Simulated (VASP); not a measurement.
Method: PBE GGA, VASP's PBE PAW potentials (set 64) (plane waves; VASP).

The input files of a VASP run:

### INCAR
```
SYSTEM  =  SbAs
PREC  =  Accurate; ENCUT  =  400; LREAL  =  F
LASPH  =  T
EDIFF  =  1E-6; NELM  =  100; ALGO  =  Normal
LMAXMIX  =  4
ISMEAR  =  1; SIGMA  =  0.5
GGA  =  PE
ISIF  =  2
LWAVE  =  F; LCHARG  =  F
```

POSCAR:
```
SbAs
1
    0.0000000000     2.8116880000     2.8116880000
    2.8116880000     0.0000000000     2.8116880000
    2.8116880000     2.8116880000     0.0000000000
As Sb
1 1
Direct
  0.0000000000   0.0000000000   0.0000000000
  0.5000000000   0.5000000000   0.5000000000
```

### KPOINTS
```
Automatic
0
G
7 7 7
```

POTCAR, in this order: As Sb (PBE.64 set). Program: vasp_std.

The resulting files:

**OUTCAR**
```
 ion  position               nearest neighbor table
   1  0.000  0.000  0.000-   2 2.81   2 2.81   2 2.81   2 2.81   2 2.81   2 2.81
   2  0.500  0.500  0.500-   1 2.81   1 2.81   1 2.81   1 2.81   1 2.81   1 2.81
  LATTYP: Found a face centered cubic cell.
 ALAT       =     5.6233760000
 Subroutine PRICEL returns:
 Original cell was already a primitive cell.
 Subroutine GETGRP returns: Found 48 space group operations
The static configuration has the point symmetry O_h .
The dynamic configuration has the point symmetry O_h .
 Subroutine INISYM returns: Found 48 space group operations
 Subroutine IBZKPT returns following result:
 Found     20 irreducible k-points:

 Following reciprocal coordinates:
            Coordinates               Weight
  0.000000  0.000000  0.000000      1.000000
  0.142857  0.000000  0.000000      8.000000
  0.285714  0.000000  0.000000      8.000000
  0.428571  0.000000  0.000000      8.000000
  0.142857  0.142857  0.000000      6.000000
  0.285714  0.142857  0.000000     24.000000
  0.428571  0.142857  0.000000     24.000000
 -0.428571  0.142857  0.000000     24.000000
 -0.285714  0.142857  0.000000     24.000000
...
```

**OSZICAR**
```
       N       E                     dE             d eps       ncg     rms          rms(c)
DAV:   1     0.243434150127E+02    0.24343E+02   -0.35525E+03   360   0.750E+02
DAV:   2    -0.759535329659E+01   -0.31939E+02   -0.31057E+02   560   0.112E+02
DAV:   3    -0.862835931307E+01   -0.10330E+01   -0.10273E+01   423   0.222E+01
DAV:   4    -0.863460819886E+01   -0.62489E-02   -0.62482E-02   464   0.202E+00
DAV:   5    -0.863464253959E+01   -0.34341E-04   -0.34341E-04   431   0.152E-01    0.354E+00
DAV:   6    -0.857161778060E+01    0.63025E-01   -0.22391E-01   381   0.211E+00    0.214E+00
DAV:   7    -0.857173824580E+01   -0.12047E-03   -0.36668E-02   426   0.109E+00    0.734E-01
DAV:   8    -0.857196935280E+01   -0.23111E-03   -0.35807E-03   381   0.362E-01    0.115E-01
DAV:   9    -0.857205541573E+01   -0.86063E-04   -0.43864E-04   373   0.151E-01    0.610E-02
DAV:  10    -0.857205549608E+01   -0.80354E-07   -0.19380E-05   412   0.370E-02    0.345E-02
DAV:  11    -0.857205434026E+01    0.11558E-05   -0.22101E-05   376   0.272E-02    0.552E-03
DAV:  12    -0.857205409554E+01    0.24473E-06   -0.16237E-06   203   0.948E-03
   1 F= -.85720541E+01 E0= -.85718138E+01  d E =-.720905E-03
```

File OUTCAR:
```
------------------------ aborting loop because EDIFF is reached ----------------------------------------
  FORCE on cell =-STRESS in cart. coord.  units (eV):
  Direction    XX          YY          ZZ          XY          YZ          ZX
  --------------------------------------------------------------------------------------
  Total        2.8312588      2.8312588      2.8312588      0.0000000     -0.0000000      0.0000000
  in kB      102.0372555    102.0372555    102.0372555      0.0000000     -0.0000000      0.0000000
  external PRESSURE =     102.0372555 kB  Pullay stress =       0.0000000 kB
  volume of cell :       44.46
      direct lattice vectors                 reciprocal lattice vectors
     0.000000000  2.811688000  2.811688000    -0.177829119  0.177829119  0.177829119
     2.811688000  0.000000000  2.811688000     0.177829119 -0.177829119  0.177829119
     2.811688000  2.811688000  0.000000000     0.177829119  0.177829119 -0.177829119
 POSITION                                       TOTAL-FORCE (eV/Angst)
 -----------------------------------------------------------------------------------
      0.00000      0.00000      0.00000         0.000000     -0.000000     -0.000000
      2.81169      2.81169      2.81169        -0.000000      0.000000      0.000000
 -----------------------------------------------------------------------------------
    total drift:                                0.000000      0.000000      0.000000
  FREE ENERGIE OF THE ION-ELECTRON SYSTEM (eV)
  ---------------------------------------------------
  free  energy   TOTEN  =        -8.5720540955 eV

  energy  without entropy=       -8.5713331905  energy(sigma->0) =       -8.57181379
```
(Selected blocks of OUTCAR.)

File OUTCAR:
```
 val. band max:        7.9965556430   @ k =   0.4286   0.0000   0.0000

 cond. band min:       8.1684932301   @ k =  -0.2857   0.1429   0.0000


 Fermi energy:         8.0748668936

 k-point     1 :       0.0000    0.0000    0.0000
  band No.  band energies     occupation
      1      -6.4588      2.00000
      2       3.8571      2.00000
      3       6.0609      2.00000
      4       6.0609      2.00000
      5       6.0609      2.00000
      6      12.1511     -0.00000
      7      12.1511     -0.00000
      8      12.1511     -0.00000
      9      13.2410     -0.00000

 k-point     2 :       0.1429    0.0000    0.0000
  band No.  band energies     occupation
      1      -6.1895      2.00000
      2       2.3621      2.00000
      3       6.0987      2.00000
      4       6.0987      2.00000
      5       6.9802      2.00827
      6      10.9701     -0.00000
      7      10.9701     -0.00000
      8      11.2873     -0.00000
      9      13.2224     -0.00000

 k-point     3 :       0.2857    0.0000    0.0000
  band No.  band energies     occupation
      1      -5.3936      2.00000
      2       0.0689      2.00000
      3       6.2882      2.00001
      4       6.2882      2.00001
      5       7.6811      1.97358
      6       9.2796     -0.00344
      7       9.2796     -0.00344
      8      10.0370     -0.00000
      9      14.2799     -0.00000

 k-point     4 :       0.4286    0.0000    0.0000
  band No.  band energies     occupation
      1      -4.1612      2.00000
      2      -2.0077      2.00000
      3       6.7159      2.00083
      4       6.7159      2.00083
      5       7.9404      1.43757
      6       7.9966      1.26152
      7       7.9966      1.26152
      8       9.1919     -0.00699
      9      16.5266     -0.00000

 k-point     5 :       0.1429    0.1429    0.0000
  band No.  band energies     occupation
      1      -6.1013      2.00000
      2       2.3819      2.00000
      3       5.4433      2.00000
...
```

Unless said otherwise, spin-orbit coupling is left out, though it shifts the bands of the heavy elements here.

The structure was generated: SbAs was put into the rocksalt type (Fm-3m), which need not be its known phase. The cell was not relaxed at this level. The run is one of a series of settings (ISMEAR = 1, SIGMA = 0.5 against the base run), some of them coarse on purpose.
